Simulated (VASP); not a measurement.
A convergence study with VASP on SiC (wurtzite): one setting is varied, all else stays as given below, so the limit is that of these other settings. ε∞ is the independent-particle value.

```xyz
4
Lattice="1.5400 -2.6674 0.0000 1.5400 2.6674 0.0000 0.0000 0.0000 5.0500" Properties=species:S:1:pos:R:3 pbc="T T T"
Si     1.5400    -0.8891     2.5250
Si     1.5400     0.8891     0.0000
C      1.5400    -0.8891     4.4188
C      1.5400     0.8891     1.8937
```

The numbers are results of PBEsol GGA, VASP's PBE PAW potentials (set 64) (plane waves; VASP), not measurements. The tightest run used: 700 eV cut-off, 7×7×4 Γ-centred mesh, Gaussian smearing of 0.050 eV, potentials Si C.

```
setting      mean ε∞  bands
-----------  -------  -----
NBANDS = 9      3.61      9
NBANDS = 10     5.13     10
NBANDS = 12     6.65     12
NBANDS = 16     7.38     16
```

### Question
These are the cheaper rows. Estimate the results at NBANDS = 136, and how far the last row shown lies from them.

### Answer

```
quantity  tightest run  last row shown is off by
--------  ------------  ------------------------
mean ε∞           7.59                     -0.21
```

The compound is SiC in the wurtzite structure, the rare 2H polytype. The cell was not relaxed at this level.
